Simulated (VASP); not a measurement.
Data:

```xyz
8
Lattice="4.3381 0.0000 0.0000 0.0000 4.3381 0.0000 0.0000 0.0000 4.3381" Properties=species:S:1:pos:R:3 pbc="T T T"
O      0.0000     0.0000     0.0000
O      2.1690     2.1690     2.1690
Cr     1.0845     0.0000     2.1690
Cr     2.1690     3.2536     0.0000
Cr     3.2536     0.0000     2.1690
Cr     2.1690     1.0845     0.0000
Cr     0.0000     2.1690     3.2536
Cr     0.0000     2.1690     1.0845
```

The numbers are results of r2SCAN meta-GGA, VASP's PBE PAW potentials (set 64) (plane waves; VASP), not measurements. Settings: 520 eV cut-off, 8×8×8 Γ-centred mesh, tetrahedra with Blöchl corrections, potentials O Cr_pv.

Task: Tabulate the total density of states (states/eV per cell) against energy (eV; zero at the valence-band maximum or, without a gap, the Fermi level).

Result: 
(E (eV), DOS (states/eV)): (-9.95, 0.00); (-9.76, 0.00); (-9.58, 0.00); (-9.40, 0.00); (-9.31, 0.00); (-9.12, 0.00); (-8.94, 0.00); (-8.76, 0.00); (-8.58, 0.00); (-8.40, 0.00); (-8.21, 0.32); (-8.12, 1.31); (-7.94, 6.72); (-7.76, 7.78); (-7.58, 3.79); (-7.39, 1.60); (-7.21, 2.37); (-7.03, 11.2); (-6.94, 10.8); (-6.76, 13.5); (-6.57, 10.5); (-6.39, 1.78); (-6.21, 0.00); (-6.03, 0.00); (-5.84, 0.00); (-5.66, 0.00); (-5.57, 0.00); (-5.39, 0.00); (-5.21, 0.00); (-5.03, 0.01); (-4.84, 0.04); (-4.66, 0.11); (-4.48, 0.30); (-4.39, 0.71); (-4.21, 2.15); (-4.02, 3.97); (-3.84, 8.90); (-3.66, 11.0); (-3.48, 11.7); (-3.29, 7.48); (-3.20, 6.54); (-3.02, 7.74); (-2.84, 4.57); (-2.66, 3.95); (-2.47, 9.39); (-2.29, 7.33); (-2.11, 6.96); (-2.02, 12.7); (-1.83, 10.5); (-1.65, 13.6); (-1.47, 12.4); (-1.29, 3.44); (-1.11, 2.75); (-0.92, 3.03); (-0.83, 2.85); (-0.65, 5.36); (-0.47, 7.41); (-0.29, 9.19); (-0.10, 8.43); (0.08, 10.7); (0.26, 14.0); (0.44, 9.26); (0.53, 9.09)The table stops at 0.53 eV because the run's 50 bands leave out part of the empty Cr d states higher up.
Within 2 eV below the Fermi level the largest weight inside VASP's projection spheres is Cr d.

The structure comes from a measured Cr3O entry (Pm-3n) of the Crystallography Open Database, whose conditions weren't checked. It was relaxed first, which changed the volume by -13 %. The run is not spin-polarised, so no magnetic state was tried.
